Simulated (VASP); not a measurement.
OSZICAR of a VASP run on Sb (a7):

### OSZICAR
```
       N       E                     dE             d eps       ncg     rms          rms(c)
DAV:   1     0.360270810717E+02    0.36027E+02   -0.35010E+03  2700   0.814E+02
DAV:   2    -0.678160058499E+01   -0.42809E+02   -0.41844E+02  3826   0.120E+02
DAV:   3    -0.826465067356E+01   -0.14831E+01   -0.14723E+01  3220   0.277E+01
DAV:   4    -0.827716511804E+01   -0.12514E-01   -0.12508E-01  3338   0.298E+00
DAV:   5    -0.827726460221E+01   -0.99484E-04   -0.99484E-04  3054   0.269E-01    0.289E+00
DAV:   6    -0.827668434007E+01    0.58026E-03   -0.22453E-03  3001   0.424E-01    0.174E+00
DAV:   7    -0.827636918814E+01    0.31515E-03   -0.57734E-03  2748   0.663E-01    0.825E-02
DAV:   8    -0.827649145937E+01   -0.12227E-03   -0.15523E-04  3119   0.984E-02    0.229E-02
DAV:   9    -0.827652164869E+01   -0.30189E-04   -0.42647E-05  2799   0.492E-02    0.486E-03
DAV:  10    -0.827652241655E+01   -0.76786E-06   -0.30627E-06  3403   0.121E-02    0.148E-03
DAV:  11    -0.827652259072E+01   -0.17417E-06   -0.38990E-07  2779   0.478E-03    0.109E-03
DAV:  12    -0.827652280761E+01   -0.21688E-06   -0.51837E-08  1514   0.153E-03    0.260E-04
DAV:  13    -0.827652279500E+01    0.12607E-07   -0.10536E-08  1383   0.847E-04
   1 F= -.82765228E+01 E0= -.82762309E+01  d E =-.583734E-03
```

Question: Which electronic solver shows in the log?

Answer: It is blocked Davidson (ALGO = Normal, or the opening steps of other solvers). The INCAR had ALGO = Normal.

Question: Can the final energy be trusted as converged?

Answer: The run converged. It stopped with EDIFF = 1E-7, NELM = 100 (PBE GGA, plane waves, VASP's PBE PAW potentials (set 64)).

The crystal is elemental Sb in the a7 structure. This cell was strained on purpose.
